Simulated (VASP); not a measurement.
Band gaps of Mg$_{2}$ZnO$_{3}$ (space group P-3m1) from VASP (PAW), without and with spin-orbit coupling. Semilocal levels are at their own relaxed cell, hybrids and mBJ at PBE's; 0.00 means no gap at that level.

The cell of the PBEsol run:

```cif
data_Mg2O3Zn
_chemical_formula_sum 'Mg2 Zn1 O3'
_space_group_name_H-M_alt 'P-3m1'
_space_group_IT_number 164
_space_group_name_Hall '-P 3 2"'
_cell_length_a 2.99656
_cell_length_b 2.99656
_cell_length_c 7.30974
_cell_angle_alpha 90.000
_cell_angle_beta 90.000
_cell_angle_gamma 120.000
loop_
_atom_site_label
_atom_site_type_symbol
_atom_site_symmetry_multiplicity
_atom_site_Wyckoff_symbol
_atom_site_fract_x
_atom_site_fract_y
_atom_site_fract_z
_atom_site_occupancy
Mg1 Mg 2 d 0.66667 0.33333 0.33401 1
Zn1 Zn 1 a 0.00000 0.00000 0.00000 1
O1 O 2 d 0.33333 0.66667 0.17205 1
O2 O 1 b 0.00000 0.00000 0.50000 1
```

```
level   gap without SOC (eV)  gap with SOC (eV)  shift (eV)
------  --------------------  -----------------  ----------
PBEsol                  3.04                [?]         [?]
r2SCAN                 3.887                [?]         [?]
```

Q: Complete the blanks.

A: 
- PBEsol, gap with SOC (eV): 3.04
- PBEsol, shift (eV): 0.00
- r2SCAN, gap with SOC (eV): 3.885
- r2SCAN, shift (eV): 0.00

Only levels that ran to the end are used. Left out are those held back, those with too coarse a band path, GW runs whose mesh misses a band edge, hybrids' fits of cells that aren't cubic and levels without matching references; a question may draw on a part of the rest.

The structure comes from a computed database's Mg2ZnO3 entry (P-3m1); how it stands against other phases isn't given here.
